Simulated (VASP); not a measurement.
# HfBr4 (P1) in VASP: single point with r2SCAN

Aim: the single point of HfBr4 with r2SCAN.

All numbers are computed with VASP 6.6.1; they aren't measurements. Logs are shortened: lines on timing, memory, paths and dates and some standing lists are left out, and cuts for length are marked.

## (1) The cell of the first run

The typed cell holds 10 atoms: a = 6.736 Å, b = 7.902 Å, c = 6.829 Å, α = 90.44°, β = 109.33°, γ = 89.55°.

## (2) Single point, r2SCAN

Input file POSCAR:

```
HfBr4
1.0
    6.7359677000      0.0265315400     -0.0565703500
    0.0309341300      7.9022481700     -0.0218968800
   -2.2068437300     -0.0258813100      6.4628944800
Hf Br
2 8
Direct
    0.4704650000      0.3415390000      0.2389380000
    0.5215110000      0.6923060000      0.7485310000
    0.2285990000      0.5816410000      0.9920040000
    0.7256510000      0.6244530000      0.4986380000
    0.7184940000      0.4227850000      0.9840680000
    0.2707460000      0.3821060000      0.5159350000
    0.2248510000      0.1321410000      0.0517950000
    0.7808650000      0.1165540000      0.4999440000
    0.7809150000      0.8441930000      0.9786470000
    0.2289400000      0.8525730000      0.5056830000
```

Input file INCAR.step1:

```
ALGO = Normal ; EDIFF = 1E-4
ENCUT = 520 ; GGA = PE
ISMEAR = -1 ; LASPH = T
LCHARG = F ; LREAL = F
LWAVE = T ; NBANDS = 49
NELM = 100 ; PREC = Accurate
SIGMA = 0.1
```

Input file INCAR.step2:

```
ALGO = Normal ; EDIFF = 1E-6
ENCUT = 520 ; ISIF = 2
ISMEAR = -1 ; ISTART = 1
LASPH = T ; LCHARG = F
LMIXTAU = T ; LREAL = F
LWAVE = F ; METAGGA = R2SCAN
NBANDS = 49 ; NELM = 100
PREC = Accurate ; SIGMA = 0.1
```

Input file KPOINTS:

```
k-points
0
Gamma
  3 3 3
```

Potentials or basis: VASP PAW PBE potentials, release 64 (Hf_pv, Br).

Launch:

```sh
$ cat potpaw_PBE.64/Hf_pv/POTCAR potpaw_PBE.64/Br/POTCAR > POTCAR
$ cp INCAR.step1 INCAR
$ mpirun -np 1 vasp_std > vasp.out
$ cp INCAR.step2 INCAR
$ mpirun -np 1 vasp_std > vasp.out
```

OUTCAR:

```text
EDIFF = 1E-6
   ENCUT = 520
   ISIF = 2
   ISMEAR = -1
   ISTART = 1
   LASPH = T
   LREAL = F
   METAGGA = R2SCAN
   NELM = 100
   PREC = Accurate

 ion  position               nearest neighbor table
   1  0.470  0.342  0.239-   7 2.39   6 2.68   3 2.70   5 2.86   8 2.87   4 3.01
   2  0.522  0.692  0.749-   9 2.27  10 2.46   4 2.57   5 2.73   6 3.10   3 3.11
   3  0.229  0.582  0.992-   1 2.70   2 3.11
   4  0.726  0.624  0.499-   2 2.57   1 3.01
   5  0.718  0.423  0.984-   2 2.73   1 2.86
   6  0.271  0.382  0.516-   1 2.68   2 3.10
   7  0.225  0.132  0.052-   1 2.39
   8  0.781  0.117  0.500-   1 2.87
   9  0.781  0.844  0.979-   2 2.27
  10  0.229  0.853  0.506-   2 2.46

  LATTYP: Found a triclinic cell.
 ALAT       =     6.7362574908
 B/A-ratio  =     1.1646871811
 C/A-ratio  =     1.1731052540
 COS(alpha) =     0.0000800705
 COS(beta)  =     0.0078762272
 COS(gamma) =     0.5703978542

  Lattice vectors:

 A1 = (  -6.7359677000,  -0.0265315400,   0.0565703500)
 A2 = (  -4.5291239700,  -0.0006502300,  -6.4063241300)
 A3 = (  -0.0309341300,  -7.9022481700,   0.0218968800)

Analysis of symmetry for initial positions (statically):
=====================================================================
 Subroutine PRICEL returns:
 Original cell was already a primitive cell.

 Routine SETGRP: Setting up the symmetry group for a
 triclinic supercell.

 Subroutine GETGRP returns: Found  1 space group operations
 (whereof  1 operations were pure point group operations)
 out of a pool of  2 trial point group operations.

The static configuration has the point symmetry C_1 .

Analysis of symmetry for dynamics (positions and initial velocities):
=====================================================================
 Subroutine PRICEL returns:
 Original cell was already a primitive cell.

 Routine SETGRP: Setting up the symmetry group for a
 triclinic supercell.

 Subroutine GETGRP returns: Found  1 space group operations
 (whereof  1 operations were pure point group operations)
 out of a pool of  2 trial point group operations.

The dynamic configuration has the point symmetry C_1 .

 Subroutine INISYM returns: Found  1 space group operations
 (whereof  1 operations are pure point group operations),
 and found     1 'primitive' translations

----------------------------------------------------------------------------------------

                                     Primitive cell

  volume of cell :     343.0209

  direct lattice vectors                    reciprocal lattice vectors
     6.735967700  0.026531540 -0.056570350     0.148885453 -0.000441959  0.050837205
     0.030934130  7.902248170 -0.021896880    -0.000495615  0.126549142  0.000337544
    -2.206843730 -0.025881310  6.462894480     0.001301530  0.000424892  0.155175560

  length of vectors
     6.736257491  7.902339055  6.829336289     0.157326078  0.126550562  0.155181600

  position of ions in fractional coordinates (direct lattice)
     0.470465000  0.341539000  0.238938000
     0.521511000  0.692306000  0.748531000
     0.228599000  0.581641000  0.992004000
     0.725651000  0.624453000  0.498638000
     0.718494000  0.422785000  0.984068000
     0.270746000  0.382106000  0.515935000
     0.224851000  0.132141000  0.051795000
     0.780865000  0.116554000  0.499944000
     0.780915000  0.844193000  0.978647000
     0.228940000  0.852573000  0.505683000

  ion indices of the primitive-cell ions
   primitive index   ion index
                 1           1
                 2           2
                 3           3
                 4           4
                 5           5
                 6           6
                 7           7
                 8           8
                 9           9
                10          10

----------------------------------------------------------------------------------------

 KPOINTS: k-points

Automatic generation of k-mesh.
 Grid dimensions read from file:
 generate k-points for:    3    3    3

 Generating k-lattice:

  Cartesian coordinates                     Fractional coordinates (reciprocal lattice)
     0.049628484 -0.000147320  0.016945735     0.333333333 -0.000000000  0.000000000
    -0.000165205  0.042183047  0.000112515     0.000000000  0.333333333  0.000000000
     0.000433843  0.000141631  0.051725187     0.000000000 -0.000000000  0.333333333

  Length of vectors
     0.052442026  0.042183521  0.051727200

  Shift w.r.t. Gamma in fractional coordinates (k-lattice)
     0.000000000  0.000000000  0.000000000

 Subroutine IBZKPT returns following result:
 ===========================================

 Found     14 irreducible k-points:

 Following reciprocal coordinates:
            Coordinates               Weight
  0.000000  0.000000  0.000000      1.000000
  0.333333 -0.000000 -0.000000      2.000000
  0.000000  0.333333 -0.000000      2.000000
  0.333333  0.333333 -0.000000      2.000000
 -0.333333  0.333333  0.000000      2.000000
  0.000000  0.000000  0.333333      2.000000
  0.333333 -0.000000  0.333333      2.000000
 -0.333333  0.000000  0.333333      2.000000
  0.000000  0.333333  0.333333      2.000000
  0.333333  0.333333  0.333333      2.000000
 -0.333333  0.333333  0.333333      2.000000
 -0.000000 -0.333333  0.333333      2.000000
  0.333333 -0.333333  0.333333      2.000000
 -0.333333 -0.333333  0.333333      2.000000
   k-points           NKPTS =     14   k-points in BZ     NKDIM =     14   number of bands    NBANDS=     49
   number of dos      NEDOS =    301   number of ions     NIONS =     10
   total plane-waves  NPLWV = 162000
   dimension x,y,z NGX =    50 NGY =   60 NGZ =   54
   dimension x,y,z NGXF=   100 NGYF=  120 NGZF=  108
   ions per type =               2   8
   NGX,Y,Z   is equivalent  to a cutoff of  12.34, 12.62, 13.15 a.u.
   NGXF,Y,Z  is equivalent  to a cutoff of  24.68, 25.25, 26.29 a.u.
 SYSTEM =  unknown system
   PREC   = accura    normal or accurate (medium, high low for compatibility)
   ISTART =      1    job   : 0-new  1-cont  2-samecut
   ICHARG =      0    charge: 1-file 2-atom 10-const
   ISPIN  =      1    spin polarized calculation?
   LNONCOLLINEAR =      F non collinear calculations
   LSORBIT =      F    spin-orbit coupling
   LASPH  =      T    aspherical Exc in radial PAW
   ENCUT  =  520.0 eV  38.22 Ry    6.18 a.u.  12.52 14.69 12.70*2*pi/ulx,y,z
   NELM   =    100;   NELMIN=  2; NELMDL=  0     # of ELM steps
   EDIFF  = 0.1E-05   stopping-criterion for ELM
   LREAL  =      F    real-space projection
   EDIFFG = 0.1E-04   stopping-criterion for IOM
   NSW    =      0    number of steps for IOM
   IBRION =     -1    ionic relax: 0-MD 1-quasi-New 2-CG
   NFREE  =      0    steps in history (QN), initial steepest desc. (CG)
   ISIF   =      2    stress and relaxation
   ISYM   =      2    0-nonsym 1-usesym 2-fastsym
   POTIM  = 0.5000    time-step for ionic-motion
   TEBEG  =    0.0;   TEEND  =   0.0 temperature during run
   PSTRESS=    0.0 pullay stress
   NELECT =      76.0000    total number of electrons
   NUPDOWN=      -1.0000    fix difference up-down
   EMIN   =  10.00;   EMAX   =-10.00  energy-range for DOS
   EFERMI =   0.00;   METHOD = LEGACY
   ISMEAR =    -1;   SIGMA  =   0.10  broadening in eV -4-tet -1-fermi 0-gaus
   EFERMI_NEDOS =   21; number of points for ismear=-14 and -15
   IALGO  =     38    algorithm
   IMIX   =      4    mixing-type and parameters
     AMIX     =   0.40;   BMIX     =  1.00
     AMIX_MAG =   1.60;   BMIX_MAG =  1.00
  volume/ion in A,a.u.               =      34.30       231.48
  Fermi-wavevector in a.u.,A,eV,Ry     =   0.990617  1.871995 13.351699  0.981322
  Thomas-Fermi vector in A             =   2.122300
   LORBIT       =      0    0 simple, 1 ext, 2 COOP (PROOUT), +10 PAW based schemes
   METAGGA = R2SCAN    functional components
   LHFCALC =     F    Hartree Fock is set to
   AEXX    =    0.0000 exact exchange contribution
   IVDW    =     0    specifies the selected vdW correction
   LEPSILON=     F    determine dielectric tensor
   LRPA    =     F    only Hartree local field effects (RPA)
 non-spin polarized calculation
  energy-cutoff  :      520.00
  volume of cell :      343.02
 maximum number of plane-waves:      9255
 NGX is ok and might be reduce to    50
   NGX = 25   NGY = 29   NGZ = 25

 number of electron      75.9999997 magnetization

 Free energy of the ion-electron system (eV)
  ---------------------------------------------------
  ext. energy  EPLUGINS =         0.00000000
  ---------------------------------------------------
  free energy    TOTEN  =      -210.68864604 eV

  energy without entropy =     -210.68864422  energy(sigma->0) =     -210.68864513

 E-fermi :   0.8215     XC(G=0):  -8.3346

 val. band max:       -0.5954274262   @ k =   0.0000   0.0000   0.0000
 cond. band min:       2.3150144899   @ k =  -0.3333   0.3333   0.3333
 fundamental gap:      2.9104419161
 Fermi energy:         0.8215181493

 k-point     1 :       0.0000    0.0000    0.0000
  band No.  band energies     occupation
      1     -33.1234      2.00000
      2     -33.0853      2.00000
      3     -33.0074      2.00000
      4     -32.7843      2.00000
      5     -32.7257      2.00000
      6     -32.6145      2.00000
[... 41 lines left out ...]
     48       4.7027      0.00000
     49       4.9432      0.00000

 k-point     2 :       0.3333   -0.0000   -0.0000
  band No.  band energies     occupation
      1     -33.1234      2.00000
      2     -33.0853      2.00000
      3     -33.0074      2.00000
      4     -32.7843      2.00000
      5     -32.7257      2.00000
      6     -32.6145      2.00000
[... 616 lines left out ...]
 k-point    14 :      -0.3333   -0.3333    0.3333
  band No.  band energies     occupation
      1     -33.1234      2.00000
      2     -33.0853      2.00000
      3     -33.0074      2.00000
      4     -32.7843      2.00000
      5     -32.7257      2.00000
      6     -32.6145      2.00000
[... 41 lines left out ...]
     48       4.9040      0.00000
     49       5.8098      0.00000

------------------------ aborting loop because EDIFF is reached ----------------------------------------

  FORCE on cell =-STRESS in cart. coord.  units (eV):
  Direction    XX          YY          ZZ          XY          YZ          ZX
  --------------------------------------------------------------------------------------
  -------------------------------------------------------------------------------------
  Total       -3.4001657     -0.0564728     -4.0302613      2.9020249      5.9947470      3.5908712
  in kB      -15.8814454     -0.2637724    -18.8244869     13.5547364     28.0001786     16.7721898
  external PRESSURE =     -11.6565682 kB  Pullay stress =       0.0000000 kB

 VOLUME and BASIS-vectors are now :
 -----------------------------------------------------------------------------
  energy-cutoff  :      520.00
  volume of cell :      343.02
      direct lattice vectors                 reciprocal lattice vectors
     6.735967700  0.026531540 -0.056570350     0.148885453 -0.000441959  0.050837205
     0.030934130  7.902248170 -0.021896880    -0.000495615  0.126549142  0.000337544
    -2.206843730 -0.025881310  6.462894480     0.001301530  0.000424892  0.155175560

 POSITION                                       TOTAL-FORCE (eV/Angst)
 -----------------------------------------------------------------------------------
      2.65230      2.70522      1.51014         0.791926      0.165481      1.437880
      1.88241      5.46524      4.79302        -2.076584     -3.080056     -2.030344
     -0.63137      4.57666      6.38555         1.001212      0.218501      0.063731
      3.80686      4.94093      3.16792        -0.255967     -0.288395     -0.195045
      2.68115      3.33455      6.31002        -0.727421     -0.714990      0.648000
      0.69697      3.01333      3.31075         0.870385      0.234742     -0.558379
      1.40437      1.04884      0.31913         0.055477     -0.467469     -0.311743
      4.16019      0.92882      3.18436        -1.066768      1.447161     -1.369151
      3.12661      6.66641      6.26223         1.275142      2.336812      1.910409
      0.45254      6.73023      3.23656         0.132599      0.148213      0.404642
 -----------------------------------------------------------------------------------
    total drift:                               -0.000583      0.000067     -0.000553

  FREE ENERGIE OF THE ION-ELECTRON SYSTEM (eV)
  ---------------------------------------------------
  free  energy   TOTEN  =      -210.6886460355 eV

  energy  without entropy=     -210.6886442216  energy(sigma->0) =     -210.68864513
```

It took 23 min on 1 thread of Intel Xeon Platinum 8175M at 2.50GHz (Skylake/Cascade Lake), shared host; peak memory 0.52 GiB.

What came out:

```yaml
Free_energy: -210.6886 eV
Pressure: -1.2 GPa
Largest_force: 4.233 eV/Å
Band_gap_on_the_k_mesh: 2.91 eV (least direct gap 2.96 eV)
```

Forces in eV/Å, atoms in the order of the input:
```
Hf   0.792  0.165  1.438
Hf  -2.077 -3.080 -2.030
Br   1.001  0.219  0.064
Br  -0.256 -0.288 -0.195
Br  -0.727 -0.715  0.648
Br   0.870  0.235 -0.558
Br   0.055 -0.467 -0.312
Br  -1.067  1.447 -1.369
Br   1.275  2.337  1.910
Br   0.133  0.148  0.405
```

Levels at points of the mesh, in eV from the valence-band top:
```csv
k point,band 35,band 36,band 37,band 38,band 39,band 40,band 41,band 42
"(0.00, 0.00, 0.00)",-0.64,-0.63,-0.15,0.00,2.96,3.06,3.15,3.47
```

Caveat: the PAW data sets were made with another functional, which shifts forces and pressure a little; spin-orbit coupling is left out, which moves the levels of the heavy elements. A k mesh can miss the band edges.
